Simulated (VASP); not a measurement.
A 59-atom supercell of SrTiO₃ (cubic perovskite) holds Ti vacancy in charge state +0. It is relaxed twice: without spin polarisation (0 μB, no local moments allowed), and with spin polarisation and the total moment held at 2 μB. Other spin states, such as opposed local moments or a higher total moment, are not compared. These are PBE GGA, VASP's PBE PAW potentials (set 64) (plane waves; VASP 6.6.1) values and carry that method's errors. Settings: PREC = Normal, LREAL = Auto, ISYM = 0, EDIFF = 1E-5, 400 eV cut-off, 1×1×1 Γ-centred mesh, Gaussian smearing of 0.050 eV, potentials Sr_sv Ti O.

The supercell is sampled at Γ alone, which is coarse: total energies, pressure and levels can be off, energies of defects by several tenths of an eV.

Which spin state lies lower, and by how much?

The state with 2 μB lies lower, by 0.50 eV. Each state relaxed to its own distorted geometry, so the difference holds both spin polarisation and lattice distortion.

The cell is a supercell with a defect, built from SrTiO3 (cubic perovskite, the ideal cubic form; the compound is cubic at room temperature and distorts at low temperature).
